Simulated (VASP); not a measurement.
# ScInTeSe (R3m) in VASP: further runs

The runs below take ScInTeSe through relaxation of cell and atoms, with PBE.

Everything below comes from runs of VASP 6.6.1. Logs are shortened: lines on timing, memory, paths and dates and some standing lists are left out, and cuts for length are marked.

## Step 1: The crystal as given

Symmetry: R3m, No. 160, trigonal system. The conventional cell has a = 4.104 Å, b = 4.104 Å, c = 23.526 Å, α = 90.00°, β = 90.00°, γ = 120.00°. Sc (site symmetry 3m) is surrounded by 3 Se at 2.76 Å and 3 Te at 2.97 Å. In (site symmetry 3m) is surrounded by 3 Se at 3.31 Å and 3 Te at 3.33 Å. Te (site symmetry 3m) has 3 Sc at 2.97 Å and 3 In at 3.33 Å as nearest neighbours. Around Se (site symmetry 3m) lie 3 Sc at 2.76 Å.

The cell was built by a generator and needn't be a form met in nature.

## Step 2: Relaxation of cell and atoms, PBE

The input, INCAR:

```
SYSTEM = ScInTeSe
PREC = Accurate ; ENCUT = 520
EDIFF = 1E-6 ; ISMEAR = 0
SIGMA = 0.1 ; LREAL = .False.
LASPH = .True. ; NELM = 120
ALGO = Normal ; ISIF = 3
LWAVE = .False. ; LCHARG = .False.
GGA = PE ; IBRION = 2
NSW = 90 ; EDIFFG = -0.01
KPAR = 8
```

The input, KPOINTS:

```
Automatic mesh
0
Gamma
  10 10 10
  0 0 0
```

The input, POSCAR:

```
ScInTeSe
1.0
    2.0521800800      1.1848267200      7.8420000000
   -2.0521800800      1.1848267200      7.8420000000
    0.0000000000     -2.3696534500      7.8420000000
Sc In Te Se
1 1 1 1
Direct
    0.9969395600      0.9969395600      0.9969395600
    0.5053132700      0.5053132700      0.5053132700
    0.7393947100      0.7393947100      0.7393947100
    0.2703392000      0.2703392000      0.2703392000
```

Potentials or basis: VASP PAW PBE potentials, release 64 (Sc_sv, In_d, Te, Se).

Launch:

```bash
cat potpaw_PBE.64/Sc_sv/POTCAR potpaw_PBE.64/In_d/POTCAR potpaw_PBE.64/Te/POTCAR potpaw_PBE.64/Se/POTCAR > POTCAR
mpirun -np 8 vasp_std > vasp.out
```

OUTCAR:

```text
SYSTEM = ScInTeSe
   PREC = Accurate
   ENCUT = 520
   EDIFF = 1E-6
   ISMEAR = 0
   LREAL = .False.
   LASPH = .True.
   NELM = 120
   ISIF = 3
   GGA = PE
   IBRION = 2
   NSW = 90
   EDIFFG = -0.01

 ion  position               nearest neighbor table
   1  0.997  0.997  0.997-   4 2.76   4 2.76   4 2.76   3 2.97   3 2.97   3 2.97
   2  0.505  0.505  0.505-   4 3.31   4 3.31   4 3.31   3 3.33   3 3.33   3 3.33
   3  0.739  0.739  0.739-   1 2.97   1 2.97   1 2.97   2 3.33   2 3.33   2 3.33
   4  0.270  0.270  0.270-   1 2.76   1 2.76   1 2.76   2 3.31   2 3.31   2 3.31

  LATTYP: Found a trigonal (rhomboedric) cell.
 ALAT       =     8.1922049191
 COS(alpha) =     0.8744954943

  Lattice vectors:

 A1 = (   2.0521800800,   1.1848267200,   7.8420000000)
 A2 = (  -2.0521800800,   1.1848267200,   7.8420000000)
 A3 = (   0.0000000000,  -2.3696534500,   7.8420000000)

Analysis of symmetry for initial positions (statically):
=====================================================================
 Subroutine PRICEL returns:
 Original cell was already a primitive cell.

 Routine SETGRP: Setting up the symmetry group for a
 trigonal (rhombohedral) supercell.

 Subroutine GETGRP returns: Found  6 space group operations
 (whereof  6 operations were pure point group operations)
 out of a pool of 12 trial point group operations.

The static configuration has the point symmetry C_3v.

Analysis of symmetry for dynamics (positions and initial velocities):
=====================================================================
 Subroutine PRICEL returns:
 Original cell was already a primitive cell.

 Routine SETGRP: Setting up the symmetry group for a
 trigonal (rhombohedral) supercell.

 Subroutine GETGRP returns: Found  6 space group operations
 (whereof  6 operations were pure point group operations)
 out of a pool of 12 trial point group operations.

The dynamic configuration has the point symmetry C_3v.

 Subroutine INISYM returns: Found  6 space group operations
 (whereof  6 operations are pure point group operations),
 and found     1 'primitive' translations

----------------------------------------------------------------------------------------

                                     Primitive cell

  volume of cell :     114.4059

  direct lattice vectors                    reciprocal lattice vectors
     2.052180080  1.184826720  7.842000000     0.243643336  0.140667545  0.042506163
    -2.052180080  1.184826720  7.842000000    -0.243643336  0.140667545  0.042506163
     0.000000000 -2.369653450  7.842000000     0.000000000 -0.281335090  0.042506163

  length of vectors
     8.192204919  8.192204919  8.192204921     0.284528043  0.284528043  0.284528043

  position of ions in fractional coordinates (direct lattice)
     0.996939560  0.996939560  0.996939560
     0.505313270  0.505313270  0.505313270
     0.739394710  0.739394710  0.739394710
     0.270339200  0.270339200  0.270339200

  ion indices of the primitive-cell ions
   primitive index   ion index
                 1           1
                 2           2
                 3           3
                 4           4

----------------------------------------------------------------------------------------

 KPOINTS: Automatic mesh

Automatic generation of k-mesh.
 Grid dimensions read from file:
 generate k-points for:   10   10   10

 Generating k-lattice:

  Cartesian coordinates                     Fractional coordinates (reciprocal lattice)
     0.024364334  0.014066755  0.004250616     0.100000000 -0.000000000  0.000000000
    -0.024364334  0.014066755  0.004250616    -0.000000000  0.100000000  0.000000000
     0.000000000 -0.028133509  0.004250616     0.000000000  0.000000000  0.100000000

  Length of vectors
     0.028452804  0.028452804  0.028452804

  Shift w.r.t. Gamma in fractional coordinates (k-lattice)
     0.000000000  0.000000000  0.000000000

 Subroutine IBZKPT returns following result:
 ===========================================

 Found    116 irreducible k-points:

 Following reciprocal coordinates:
            Coordinates               Weight
  0.000000  0.000000  0.000000      1.000000
  0.100000 -0.000000  0.000000      6.000000
  0.200000 -0.000000  0.000000      6.000000
  0.300000 -0.000000 -0.000000      6.000000
  0.400000 -0.000000  0.000000      6.000000
  0.500000 -0.000000  0.000000      3.000000
[... 16 lines left out ...]
  0.300000  0.300000 -0.000000      6.000000
  0.400000  0.300000  0.000000     12.000000
 [... further k-points ...]
   k-points           NKPTS =    116   k-points in BZ     NKDIM =    116   number of bands    NBANDS=     22
   number of dos      NEDOS =    301   number of ions     NIONS =      4
   total plane-waves  NPLWV = 262144
   dimension x,y,z NGX =    64 NGY =   64 NGZ =   64
   dimension x,y,z NGXF=   128 NGYF=  128 NGZF=  128
   ions per type =               1   1   1   1
   NGX,Y,Z   is equivalent  to a cutoff of  12.99, 12.99, 12.99 a.u.
   NGXF,Y,Z  is equivalent  to a cutoff of  25.98, 25.98, 25.98 a.u.
 SYSTEM =  ScInTeSe
   PREC   = accura    normal or accurate (medium, high low for compatibility)
   ISTART =      0    job   : 0-new  1-cont  2-samecut
   ICHARG =      2    charge: 1-file 2-atom 10-const
   ISPIN  =      1    spin polarized calculation?
   LNONCOLLINEAR =      F non collinear calculations
   LSORBIT =      F    spin-orbit coupling
   LASPH  =      T    aspherical Exc in radial PAW
   ENCUT  =  520.0 eV  38.22 Ry    6.18 a.u.  15.23 15.23 15.23*2*pi/ulx,y,z
   NELM   =    120;   NELMIN=  2; NELMDL= -5     # of ELM steps
   EDIFF  = 0.1E-05   stopping-criterion for ELM
   LREAL  =      F    real-space projection
   EDIFFG = -.1E-01   stopping-criterion for IOM
   NSW    =     90    number of steps for IOM
   IBRION =      2    ionic relax: 0-MD 1-quasi-New 2-CG
   NFREE  =      1    steps in history (QN), initial steepest desc. (CG)
   ISIF   =      3    stress and relaxation
   ISYM   =      2    0-nonsym 1-usesym 2-fastsym
   POTIM  = 0.5000    time-step for ionic-motion
   TEBEG  =    0.0;   TEEND  =   0.0 temperature during run
   PSTRESS=    0.0 pullay stress
   NELECT =      36.0000    total number of electrons
   NUPDOWN=      -1.0000    fix difference up-down
   EMIN   =  10.00;   EMAX   =-10.00  energy-range for DOS
   EFERMI =   0.00;   METHOD = LEGACY
   ISMEAR =     0;   SIGMA  =   0.10  broadening in eV -4-tet -1-fermi 0-gaus
   EFERMI_NEDOS =   21; number of points for ismear=-14 and -15
   IALGO  =     38    algorithm
   IMIX   =      4    mixing-type and parameters
     AMIX     =   0.40;   BMIX     =  1.00
     AMIX_MAG =   1.60;   BMIX_MAG =  1.00
  volume/ion in A,a.u.               =      28.60       193.01
  Fermi-wavevector in a.u.,A,eV,Ry     =   1.113507  2.104223 16.869828  1.239897
  Thomas-Fermi vector in A             =   2.250092
   LORBIT       =      0    0 simple, 1 ext, 2 COOP (PROOUT), +10 PAW based schemes
   GGA     = PE    functional components
   LHFCALC =     F    Hartree Fock is set to
   AEXX    =    0.0000 exact exchange contribution
   IVDW    =     0    specifies the selected vdW correction
   LEPSILON=     F    determine dielectric tensor
   LRPA    =     F    only Hartree local field effects (RPA)
 conjugate gradient relaxation of ions
 non-spin polarized calculation
 Gauss-broadening in eV      SIGMA  =   0.10
  energy-cutoff  :      520.00
  volume of cell :      114.41
 maximum number of plane-waves:      3125
 NGX is ok and might be reduce to    64
   NGX = 31   NGY = 31   NGZ = 31

--------------------------------------- Ionic step        1  -------------------------------------------

 number of electron      35.9999998 magnetization

 Free energy of the ion-electron system (eV)
  ---------------------------------------------------
  ext. energy  EPLUGINS =         0.00000000
  ---------------------------------------------------
  free energy    TOTEN  =       -19.49330614 eV

  energy without entropy =      -19.49267367  energy(sigma->0) =      -19.49298990

------------------------ aborting loop because EDIFF is reached ----------------------------------------

  FORCE on cell =-STRESS in cart. coord.  units (eV):
  Direction    XX          YY          ZZ          XY          YZ          ZX
  --------------------------------------------------------------------------------------
  -------------------------------------------------------------------------------------
  Total       -0.1936890     -0.1936890     -0.0206483      0.0000000      0.0000000      0.0000000
  in kB       -2.7124835     -2.7124835     -0.2891661      0.0000000      0.0000000      0.0000000
  external PRESSURE =      -1.9047110 kB  Pullay stress =       0.0000000 kB
[... 95 lines left out ...]
  FREE ENERGIE OF THE ION-ELECTRON SYSTEM (eV)
  ---------------------------------------------------
  free  energy   TOTEN  =       -19.4941784966 eV

  energy  without entropy=      -19.4935039887  energy(sigma->0) =      -19.49384124

[... ionic steps 4 to 7 ...]

--------------------------------------- Ionic step        8  -------------------------------------------

 number of electron      35.9999999 magnetization

------------------------ aborting loop because EDIFF is reached ----------------------------------------

  FORCE on cell =-STRESS in cart. coord.  units (eV):
  Direction    XX          YY          ZZ          XY          YZ          ZX
  --------------------------------------------------------------------------------------
  -------------------------------------------------------------------------------------
  Total       -0.0054411     -0.0054411     -0.0085430      0.0000000      0.0000000      0.0000000
  in kB       -0.0764659     -0.0764659     -0.1200583      0.0000000      0.0000000      0.0000000
  external PRESSURE =      -0.0909967 kB  Pullay stress =       0.0000000 kB
[... 61 lines left out ...]
  energy  without entropy=      -19.4940760273  energy(sigma->0) =      -19.49435886

--------------------------------------- Ionic step       10  -------------------------------------------

 number of electron      36.0000000 magnetization

 Free energy of the ion-electron system (eV)
  ---------------------------------------------------
  ext. energy  EPLUGINS =         0.00000000
  ---------------------------------------------------
  free energy    TOTEN  =       -19.49465901 eV

  energy without entropy =      -19.49411285  energy(sigma->0) =      -19.49438593

 E-fermi :   5.4772     XC(G=0):  -9.3289

 val. band max:        5.3957871226   @ k =   0.4000   0.4000   0.4000
 cond. band min:       5.6030673514   @ k =   0.5000  -0.0000   0.0000
 fundamental gap:      0.2072802288
 Fermi energy:         5.4771695875

 k-point     1 :       0.0000    0.0000    0.0000
  band No.  band energies     occupation
      1     -45.3498      2.00000
      2     -23.9654      2.00000
      3     -23.9431      2.00000
      4     -23.9431      2.00000
      5      -9.5037      2.00000
      6      -9.5037      2.00000
[... 574 lines left out ...]
      6      -9.4877      2.00000
[... 14 lines left out ...]
     21       6.7314      0.00000
     22       6.9869      0.00000

 [... further k-points ...]

------------------------ aborting loop because EDIFF is reached ----------------------------------------

  FORCE on cell =-STRESS in cart. coord.  units (eV):
  Direction    XX          YY          ZZ          XY          YZ          ZX
  --------------------------------------------------------------------------------------
  -------------------------------------------------------------------------------------
  Total        0.0225594      0.0225594      0.0046847      0.0000000     -0.0000000      0.0000000
  in kB        0.3170909      0.3170909      0.0658473      0.0000000     -0.0000000      0.0000000
  external PRESSURE =       0.2333430 kB  Pullay stress =       0.0000000 kB
[... 19 lines left out ...]
  FREE ENERGIE OF THE ION-ELECTRON SYSTEM (eV)
  ---------------------------------------------------
  free  energy   TOTEN  =       -19.4946590086 eV

  energy  without entropy=      -19.4941128506  energy(sigma->0) =      -19.49438593

 reached required accuracy - stopping structural energy minimisation
```

It took 15 min on 8 MPI ranks of Intel Xeon Platinum 8488C (Sapphire Rapids), shared host; peak memory 0.91 GiB.

Results:

```
Free energy                            : -19.4947 eV
Relaxed volume                         : 28.50 Å³/atom
Relaxed cell                           : a = 8.224 Å, b = 8.224 Å, c = 8.224 Å, α = 28.78°, β = 28.78°, γ = 28.78°
Space group after relaxing (to 0.05 Å) : R3m (No. 160)
Energy gained by relaxing              : 0.3 meV/atom
Ionic steps                            : 10
Pressure after relaxing                : 0.0 GPa
Largest force after relaxing           : 0.006 eV/Å
Band gap on the k mesh                 : none (metal or under the smearing width)
```

Forces in eV/Å, atoms in the order of the input:
```
Sc   0.000  0.000  0.002
In   0.000  0.000  0.004
Te   0.000  0.000  0.000
Se   0.000  0.000 -0.006
```

Step by step:
| step | energy change (eV) | largest force (eV/Å) | pressure (GPa) | volume (Å³) |
| --- | --- | --- | --- | --- |
| 1 | 0.0000 | 0.0809 | -0.19 | 114.41 |
| 2 | -0.0008 | 0.0318 | 0.05 | 113.84 |
| 3 | -0.0009 | 0.0244 | 0.10 | 113.74 |
| 4 | -0.0012 | 0.0146 | 0.05 | 113.87 |
| 5 | -0.0013 | 0.0167 | 0.00 | 113.99 |
| 6 | -0.0013 | 0.0175 | 0.01 | 114.00 |
| 7 | -0.0013 | 0.0196 | 0.00 | 114.01 |
| 8 | -0.0013 | 0.0188 | -0.01 | 114.01 |
| 9 | -0.0013 | 0.0122 | 0.01 | 114.00 |
| 10 | -0.0014 | 0.0057 | 0.02 | 113.99 |

Final structure:
```cif
data_structure
_symmetry_space_group_name_H-M 'P 1'
_symmetry_Int_Tables_number 1
_cell_length_a 8.2236
_cell_length_b 8.2236
_cell_length_c 8.2236
_cell_angle_alpha 28.780
_cell_angle_beta 28.780
_cell_angle_gamma 28.780
_cell_volume 113.99
loop_
_atom_site_label
_atom_site_type_symbol
_atom_site_fract_x
_atom_site_fract_y
_atom_site_fract_z
_atom_site_occupancy
Sc1 Sc 0.99720 0.99720 0.99720 1
In1 In 0.50551 0.50551 0.50551 1
Te1 Te 0.73890 0.73890 0.73890 1
Se1 Se 0.27037 0.27037 0.27037 1
```

Levels at points of the mesh, in eV from the Fermi level:
```
           k point  band 16  band 17  band 18  band 19  band 20  band 21
(0.00, 0.00, 0.00)    -2.34    -0.95    -0.95     0.59     0.59     1.03
(0.50, 0.00, 0.00)    -3.07    -2.07    -1.30     0.13     0.72     1.29
(0.50, 0.50, 0.00)    -3.02    -2.66    -2.17     0.13     0.39     1.31
(0.50, 0.50, 0.50)    -0.91    -0.91     0.16     0.59     0.59     0.94
```

The run has no spin-orbit coupling, so splittings on Te are missing.

## Step 3: Relaxation of cell and atoms, PBE

This run uses another cell than the first one, of 28.50 Å³/atom, 0.996 times its volume.

The input, INCAR:

```
SYSTEM = ScInTeSe
PREC = Accurate ; ENCUT = 520
EDIFF = 1E-7 ; ISMEAR = 0
SIGMA = 0.1 ; LREAL = .False.
LASPH = .True. ; NELM = 120
ALGO = Normal ; ISIF = 3
LWAVE = .False. ; LCHARG = .False.
GGA = PE ; IBRION = 2
NSW = 60 ; EDIFFG = -0.005
POTIM = 0.3 ; KPAR = 8
```

KPOINTS is that of step 2.

The input, POSCAR:

```
ScInTeSe                                
1.0
    2.0437668613      1.1799693459      7.8777214281
   -2.0437668613      1.1799693459      7.8777214281
    0.0000000000     -2.3599387018      7.8777214281
  Sc              In              Te              Se            
     1     1     1     1
Direct
     0.9972009563102798    0.9972009563102798    0.9972009563102817
     0.5055131106532040    0.5055131106532040    0.5055131106532043
     0.7389030189890650    0.7389030189890650    0.7389030189890627
     0.2703696540474558    0.2703696540474558    0.2703696540474560
```

Potentials or basis: VASP PAW PBE potentials, release 64 (Sc_sv, In_d, Te, Se).

Launch:

```bash
cat potpaw_PBE.64/Sc_sv/POTCAR potpaw_PBE.64/In_d/POTCAR potpaw_PBE.64/Te/POTCAR potpaw_PBE.64/Se/POTCAR > POTCAR
mpirun -np 8 vasp_std > vasp.out
```

Run time: 4.7 min. Hardware: 8 MPI ranks of Intel Xeon Platinum 8488C (Sapphire Rapids), shared host; peak memory 0.89 GiB.

The run converged. Its results:

| Quantity | Value |
| --- | --- |
| Free energy | -19.4946 eV |
| Relaxed volume | 28.51 Å³/atom |
| Relaxed cell | a = 8.224 Å, b = 8.224 Å, c = 8.224 Å, α = 28.79°, β = 28.79°, γ = 28.79° |
| Space group after relaxing (to 0.05 Å) | R3m (No. 160) |
| Energy gained by relaxing | 0.0 meV/atom |
| Ionic steps | 2 |
| Pressure after relaxing | 0.0 GPa |
| Largest force after relaxing | 0.004 eV/Å |
| Band gap on the k mesh | none (metal or under the smearing width) |

Forces in eV/Å, atoms in the order of the input:
```
Sc   0.000  0.000  0.001
In   0.000  0.000  0.004
Te   0.000  0.000 -0.001
Se   0.000  0.000 -0.004
```

Final structure:
```xyz
4
Lattice="2.0441 1.1802 7.8776 -2.0441 1.1802 7.8776 0.0000 -2.3603 7.8776" Properties=species:S:1:pos:R:3 pbc="T T T"
Sc    0.0000    0.0000   23.5666
In    0.0000    0.0000   11.9468
Te    0.0000    0.0000   17.4623
Se    0.0000    0.0000    6.3894
```

Levels at points of the mesh, in eV from the Fermi level:
| k point | band 16 | band 17 | band 18 | band 19 | band 20 | band 21 |
| --- | --- | --- | --- | --- | --- | --- |
| (0.00, 0.00, 0.00) | -2.34 | -0.95 | -0.95 | 0.59 | 0.59 | 1.03 |
| (0.50, 0.00, 0.00) | -3.07 | -2.07 | -1.30 | 0.13 | 0.72 | 1.29 |
| (0.50, 0.50, 0.00) | -3.02 | -2.66 | -2.17 | 0.13 | 0.39 | 1.31 |
| (0.50, 0.50, 0.50) | -0.91 | -0.91 | 0.16 | 0.58 | 0.58 | 0.93 |
